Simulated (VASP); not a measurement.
Input of a VASP 6.6.1 run:

File INCAR:

```
SYSTEM = YP3
  PREC = Accurate
  ENCUT = 520
  EDIFF = 1E-6
  ISMEAR = -1
  SIGMA = 0.1
  LREAL = .False.
  LASPH = .True.
  NELM = 100
  ALGO = Fast
  ISIF = 2
  LWAVE = .False.
  LCHARG = .False.
  GGA = PE
  NBANDS = 51
```

Contents of KPOINTS:

```
regular mesh
0
Gamma
  3 3 2
  0 0 0
```

Contents of POSCAR:

```
YP3
1.0
    6.5735820000      0.0187570000     -0.0281970000
   -3.2705470000      5.6979230000      0.0336190000
   -0.0429970000     -3.7791510000      7.4596390000
Y P
3 9
Direct
    0.0773636005      0.0740897486      0.0284198201
    0.2095102910      0.3805174683      0.6465756513
    0.7739136464      0.5900746640      0.3706280321
    0.4894296989      0.0461761446      1.0068378716
    0.9447885624      0.4760211575      0.9654050079
    0.5021129230      0.5764909101      0.0395575483
    0.2882575651      0.6503586330      0.3258661165
    0.7771987852      0.0658167991      0.3118591904
    0.3049008389      0.0711070819      0.3335258905
    0.2255361386      0.9677954190      0.6887200746
    0.6657870249      0.3346459204      0.6450541019
    0.7078291319      0.9888810100      0.6488829375
```

Potentials or basis: VASP PAW PBE potentials, release 64 (Y_sv, P).

The run is started by

```bash
$ cat potpaw_PBE.64/Y_sv/POTCAR potpaw_PBE.64/P/POTCAR > POTCAR
$ mpirun -np 1 vasp_std > vasp.out
```

**Question.** Estimate the largest force.

**Answer.** 1.136 eV/Å.

**Question.** Predict the pressure.

**Answer.** -11.7 GPa.

Stress tensor (GPa, compression positive):
```
-10.22   1.84  -0.82
  1.84 -12.83  -0.88
 -0.82  -0.88 -12.05
```

Caveat: the k mesh is coarse (spacing up to 0.42 Å⁻¹), so the values aren't converged; forces of over 1 eV/Å show positions far from the minimum, so gaps and moduli don't describe the material at rest.

Time and hardware: the PBE single point behind this (12 atoms in its input) took 5.3 min of wall time on one MPI rank of Intel Xeon Platinum 8488C (Sapphire Rapids). The host was shared with other jobs.
